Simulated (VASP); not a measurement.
OSZICAR of a VASP run on TiN (relaxed from the rock salt structure, space group Fm-3m):

File OSZICAR:
```
       N       E                     dE             d eps       ncg     rms          rms(c)
DAV:   1     0.142981709376E+03    0.14298E+03   -0.89032E+03  3968   0.169E+03
DAV:   2    -0.119721568613E+02   -0.15495E+03   -0.14890E+03  4180   0.419E+02
DAV:   3    -0.241892706819E+02   -0.12217E+02   -0.12024E+02  4832   0.116E+02
DAV:   4    -0.247970596578E+02   -0.60779E+00   -0.60595E+00  5496   0.246E+01
DAV:   5    -0.248153070569E+02   -0.18247E-01   -0.18248E-01  5116   0.371E+00    0.183E+01
DAV:   6    -0.199584530157E+02    0.48569E+01   -0.31873E+01  4856   0.712E+01    0.667E+00
DAV:   7    -0.196703351275E+02    0.28812E+00   -0.34543E+00  4684   0.237E+01    0.481E+00
DAV:   8    -0.197231480144E+02   -0.52813E-01   -0.10195E+00  4356   0.146E+01    0.330E+00
DAV:   9    -0.196428996467E+02    0.80248E-01   -0.21227E-01  4300   0.708E+00    0.111E+00
DAV:  10    -0.196386382163E+02    0.42614E-02   -0.71849E-02  4380   0.397E+00    0.509E-01
DAV:  11    -0.196372763247E+02    0.13619E-02   -0.68359E-03  4520   0.114E+00    0.138E-01
DAV:  12    -0.196371760047E+02    0.10032E-03   -0.10409E-03  5388   0.510E-01    0.401E-02
DAV:  13    -0.196371681060E+02    0.78987E-05   -0.15469E-04  4968   0.182E-01    0.144E-02
DAV:  14    -0.196371670039E+02    0.11021E-05   -0.76866E-06  4592   0.374E-02    0.265E-03
DAV:  15    -0.196371667868E+02    0.21706E-06   -0.95774E-07  5088   0.119E-02    0.147E-03
DAV:  16    -0.196371668097E+02   -0.22861E-07   -0.56991E-08  2220   0.276E-03
   1 F= -.19637167E+02 E0= -.19637167E+02  d E =0.000000E+00
```

Problem. Which electronic solver shows in the log?

Solution. It is blocked Davidson (ALGO = Normal, or the opening steps of other solvers). The INCAR had ALGO = Normal.

Problem. Can the final energy be trusted as converged?

Solution. The run converged. It stopped with EDIFF = 1E-7, NELM = 100 (PBE GGA, plane waves, VASP's PBE PAW potentials (set 64)).

The structure was generated: TiN was put into the rock salt type (Fm-3m), which is its known phase. It was relaxed first, which changed the volume by -38 % because the generated starting cell was far too large. The electron count is odd and the run is not spin-polarised, which forces a metal.
